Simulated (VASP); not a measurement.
```xyz
4
Lattice="1.6749 -4.8942 0.0000 1.6749 4.8942 0.0000 0.0000 0.0000 3.7814" Properties=species:S:1:pos:R:3 pbc="T T T"
P      1.6749     3.7963     3.5742
P      1.6749     1.0979     1.6835
P      1.6749    -1.0979     2.0979
P      1.6749    -3.7963     0.2072
```

These are PBEsol GGA, VASP's PBE PAW potentials (set 64) (plane waves; VASP) values and carry that method's errors. Settings: 500 eV cut-off, 10×10×8 Γ-centred mesh, first-order Methfessel-Paxton smearing of 0.10 eV, potentials P.

Energy and stress use the plane-wave basis of the starting cell. Without a dispersion term in the relaxation, distances and binding between the weakly bound layers, chains or molecules are unreliable, and so is what depends on them.

**Question.** The starting cell is black phosphorus already compressed to about 5 GPa. The ions, cell shape and volume at an external pressure of 10.0 GPa are relaxed. Predict the relaxed structure.

**Answer.** 
```xyz
4
Lattice="1.6884 -4.7581 0.0000 1.6884 4.7581 0.0000 0.0000 0.0000 3.5933" Properties=species:S:1:pos:R:3 pbc="T T T"
P      1.6884     3.6630     3.4234
P      1.6884     1.0951     1.6268
P      1.6884    -1.0951     1.9665
P      1.6884    -3.6630     0.1699
```
Space group Cmce (64), at a tolerance of 0.03 Å.

**Question.** How do energy and volume change from the first to the last step?

**Answer.** The energy (σ→0) changes by +49.3 meV/atom and the volume by -6.9 %, in 18 ionic steps.

The compound is P in the black structure. This run relaxes it under an external pressure of 10 GPa, where real phosphorus has left the black structure for denser phases. Symmetry was kept, so distortions that lower it aren't found.
